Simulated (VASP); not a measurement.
# ZrO$_{2}$ (relaxed from the cotunnite structure, space group Pnma): computed properties

Computed with r2SCAN meta-GGA, VASP's PBE PAW potentials (set 64) (plane waves; VASP).

```json
{
 "space_group": "Pnma (62)",
 "cell": "a = 5.5854 Å, b = 3.3477 Å, c = 6.4959 Å, α = β = γ = 90.00°",
 "volume_per_atom": "10.12 Å^3/atom",
 "band gap (over mesh and band path)": "3.41 eV",
 "smallest direct gap (over mesh and band path)": "3.41 eV",
 "band_edge_character": "direct, Γ to Γ",
 "density": "6.74 g/cm³"
}
```

```cif
data_O8Zr4
_chemical_formula_sum 'Zr4 O8'
_space_group_name_H-M_alt 'Pnma'
_space_group_IT_number 62
_space_group_name_Hall '-P 2ac 2n'
_cell_length_a 5.58543
_cell_length_b 3.34770
_cell_length_c 6.49595
_cell_angle_alpha 90.000
_cell_angle_beta 90.000
_cell_angle_gamma 90.000
loop_
_atom_site_label
_atom_site_type_symbol
_atom_site_symmetry_multiplicity
_atom_site_Wyckoff_symbol
_atom_site_fract_x
_atom_site_fract_y
_atom_site_fract_z
_atom_site_occupancy
Zr1 Zr 4 c 0.24725 0.75000 0.39049 1
O1 O 4 c 0.13969 0.25000 0.57496 1
O2 O 4 c 0.02431 0.25000 0.16052 1
```

The structure was generated: ZrO2 was put into the cotunnite type (Pnma), which need not be its known phase. It was relaxed first. Symmetry was kept, so distortions that lower it aren't found.
